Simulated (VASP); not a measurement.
```
CELL_PARAMETERS angstrom
     -2.68597     5.03276     2.64073
      2.68597    -5.03276     2.64073
      2.68597     5.03276    -2.64073
ATOMIC_POSITIONS crystal
  Be 0.25000 0.25000 0.00000
  Be 0.75000 0.75000 0.00000
  Cl 0.61006 0.29494 0.90500
  Cl 0.38994 0.70506 0.09500
  Cl 0.88994 0.79494 0.68488
  Cl 0.11006 0.20506 0.31512
```

Calculation: LDA (Ceperley-Alder, Perdew-Zunger), VASP's LDA PAW potentials (set 64) (plane waves; VASP 6.6.1). Run with 300 eV cut-off, 6×6×6 Γ-centred mesh, Gaussian smearing of 0.010 eV, potentials Be Cl.

At this cut-off the stress carries a Pulay error, which pulls relaxed volumes low.

Question: Give the force on each atom (eV/Å).

Answer: 
| atom | Fx | Fy | Fz |
|---|---|---|---|
| Be1 | 0.000 | 0.000 | 0.000 |
| Be2 | 0.000 | 0.000 | 0.000 |
| Cl3 | 0.342 | -0.343 | 0.000 |
| Cl4 | -0.342 | 0.343 | 0.000 |
| Cl5 | 0.342 | 0.343 | 0.000 |
| Cl6 | -0.342 | -0.343 | 0.000 |

Question: Give the stress tensor in GPa (positive for a compressed cell).

Answer: 
```
-2.79   0.00   0.00
 0.00  -2.88   0.00
 0.00   0.00  -3.87
```
The pressure is its mean diagonal, -3.18 GPa.

The structure comes from a computed database's BeCl2 entry (Ibam), a phase known from measurement. The cell was not relaxed at this level.
